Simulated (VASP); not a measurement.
The input files of a VASP run:

File KPOINTS:
```
Automatic mesh
0
Gamma
8 8 3
0 0 0
```

**INCAR**
```
SYSTEM = BN
PREC = Accurate
ENCUT = 520
EDIFF = 1E-6
NELM = 100
ALGO = Normal
LREAL = .FALSE.
LASPH = .TRUE.
ISMEAR = 0
SIGMA = 0.05
GGA = PE
LWAVE = .FALSE.
LCHARG = .FALSE.
ISIF = 2
IBRION = 2
NSW = 40
EDIFFG = 0.01
```

### POSCAR
```
BN
1
    1.2770400000    -2.2118990000     0.0000000000
    1.2770400000     2.2118990000     0.0000000000
    0.0000000000     0.0000000000     6.7932000000
B N
2 2
Direct
  0.3690141445   0.7249531549   0.2500000000
  0.6666670000   0.3333330000   0.7500000000
  0.6666670000   0.3333330000   0.2500000000
  0.3333330000   0.6666670000   0.7500000000
```

POTCAR, in this order: B N (PBE.64 set). Program: vasp_std.

Task: One choice in this input is risky. Which, and does it do harm here?

Result: The risk: EDIFFG is positive. Here it does no harm: the run (PBE GGA, plane waves, VASP's PBE PAW potentials (set 64)) converges to the same energy and pressure as with the safe setting.
File OSZICAR:
```
...
DAV:  11    -0.347727817076E+02   -0.11712E-03   -0.14321E-04  2084   0.113E-01    0.259E-02
DAV:  12    -0.347728140205E+02   -0.32313E-04   -0.34565E-05  1944   0.528E-02    0.663E-03
DAV:  13    -0.347728170071E+02   -0.29866E-05   -0.26027E-06  2016   0.149E-02    0.181E-03
DAV:  14    -0.347728172748E+02   -0.26767E-06   -0.36486E-07  1360   0.546E-03
   1 F= -.34772817E+02 E0= -.34772817E+02  d E =-.347728E+02
       N       E                     dE             d eps       ncg     rms          rms(c)
DAV:   1    -0.327124265170E+02    0.20604E+01   -0.34405E+02  1828   0.151E+02    0.468E+00
DAV:   2    -0.336035555601E+02   -0.89113E+00   -0.11890E+01  1976   0.212E+01    0.255E+00
DAV:   3    -0.334775971014E+02    0.12596E+00   -0.25043E-01  1916   0.405E+00    0.111E+00
DAV:   4    -0.334634845973E+02    0.14113E-01   -0.53773E-02  2024   0.190E+00    0.333E-01
DAV:   5    -0.334642038001E+02   -0.71920E-03   -0.40233E-03  1960   0.490E-01    0.145E-01
DAV:   6    -0.334641487810E+02    0.55019E-04   -0.25288E-04  1920   0.157E-01    0.223E-02
DAV:   7    -0.334641496848E+02   -0.90378E-06   -0.47021E-05  2076   0.535E-02    0.770E-03
DAV:   8    -0.334641500242E+02   -0.33937E-06   -0.26914E-06  1880   0.154E-02
   2 F= -.33464150E+02 E0= -.33464150E+02  d E =0.130867E+01
       N       E                     dE             d eps       ncg     rms          rms(c)
DAV:   1    -0.347682964275E+02   -0.13041E+01   -0.76828E+01  1632   0.664E+01    0.219E+00
DAV:   2    -0.348101550612E+02   -0.41859E-01   -0.12365E+00  2060   0.881E+00    0.120E+00
DAV:   3    -0.347932311276E+02    0.16924E-01   -0.26892E-02  2040   0.154E+00    0.733E-01
DAV:   4    -0.347877093912E+02    0.55217E-02   -0.21301E-02  2048   0.127E+00    0.122E-01
DAV:   5    -0.347878390732E+02   -0.12968E-03   -0.32902E-03  2024   0.484E-01    0.753E-02
DAV:   6    -0.347878267422E+02    0.12331E-04   -0.84322E-05  2072   0.873E-02    0.489E-02
DAV:   7    -0.347878189374E+02    0.78049E-05   -0.60748E-05  2092   0.633E-02    0.927E-03
DAV:   8    -0.347878183653E+02    0.57204E-06   -0.30896E-06  2120   0.207E-02
   3 F= -.34787818E+02 E0= -.34787818E+02  d E =-.150011E-01
       N       E                     dE             d eps       ncg     rms          rms(c)
DAV:   1    -0.350904922052E+02   -0.30267E+00   -0.17883E+01  1764   0.328E+01    0.976E-01
DAV:   2    -0.350980466166E+02   -0.75544E-02   -0.22612E-01  2116   0.414E+00    0.575E-01
DAV:   3    -0.350912264141E+02    0.68202E-02   -0.13068E-02  2024   0.115E+00    0.179E-01
DAV:   4    -0.350912111474E+02    0.15267E-04   -0.34344E-03  2088   0.497E-01    0.785E-02
DAV:   5    -0.350912079816E+02    0.31658E-05   -0.14256E-04  2016   0.117E-01    0.345E-02
DAV:   6    -0.350912085880E+02   -0.60641E-06   -0.85085E-06  2092   0.318E-02
   4 F= -.35091209E+02 E0= -.35091209E+02  d E =-.318391E+00
       N       E                     dE             d eps       ncg     rms          rms(c)
DAV:   1    -0.351066987173E+02   -0.15491E-01   -0.14897E+00  1888   0.102E+01    0.309E-01
DAV:   2    -0.351068710479E+02   -0.17233E-03   -0.16829E-02  2040   0.119E+00    0.175E-01
DAV:   3    -0.351061835777E+02    0.68747E-03   -0.14948E-03  1996   0.403E-01    0.424E-02
DAV:   4    -0.351061988457E+02   -0.15268E-04   -0.29908E-04  2104   0.152E-01    0.226E-02
DAV:   5    -0.351061979081E+02    0.93761E-06   -0.78014E-06  1996   0.275E-02
   5 F= -.35106198E+02 E0= -.35106198E+02  d E =-.333381E+00
```

The compound is BN in the hex structure.
